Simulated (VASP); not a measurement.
An input for the unnamed code (written as the equivalent of a VASP run, and not itself run):

Unnamed-code input:
```yaml
crystal:
  lattice:
    - [0.0000000, 3.2897102, 3.2897102]
    - [3.2897102, 0.0000000, 3.2897102]
    - [3.2897102, 3.2897102, 0.0000000]
  atoms:
    - { symbol: Ba, position: [0.0000000, 0.0000000, 0.0000000] }
    - { symbol: Se, position: [0.5000000, 0.5000000, 0.5000000] }
kpoints:
  mp_grid: { grid: [8, 8, 8] }
hamiltonian:
  xc: pbesol
  pseudopotentials: { kind: paw }
scf:
  occupations: { method: tetrahedron }
  max_iter: 100
output: { forces: true, stress: true, eigenvalues: true }
```

Write the VASP files for the same calculation (PBEsol).

This is not unique; one that fits is 
File KPOINTS:
```
K-points
0
gamma
8 8 8
0 0 0
```

INCAR:
```
ENCUT=520   # plane-wave cut-off (eV)
ALGO=Normal
LCHARG=.True.
ISIF=2
LREAL=.False.   # projection in real space or not
NEDOS=601   # DOS grid
LORBIT=11
ISMEAR=-5   # tetrahedra, Bloechl
NELM=100   # most electronic steps
LASPH=.True.   # aspherical one-centre terms
PREC=Accurate
SYSTEM=BaSe
LWAVE=.False.
EDIFF=1E-7
LMAXMIX=4   # l cut-off of mixed one-centre charges
GGA=PS   # PBEsol
```

**POSCAR**
```
BaSe
1
    0.0000000000     3.2897101666     3.2897101666
    3.2897101666     0.0000000000     3.2897101666
    3.2897101666     3.2897101666     0.0000000000
Ba Se
1 1
Direct
  0.0000000000   0.0000000000   0.0000000000
  0.5000000000   0.5000000000   0.5000000000
```

POTCAR, in this order: Ba_sv Se (PBE.64 set). Program: vasp_std.

What does not carry over: each code has its own PAW files, so the cut-off isn't converted (ENCUT is set for VASP's; basis.ecutwfc is left out, and the unnamed code then takes the one that its files recommend); the unnamed code stops its SCF on the density residual and VASP on the energy change (EDIFF).

The compound is BaSe in the rock salt structure. It was relaxed first.
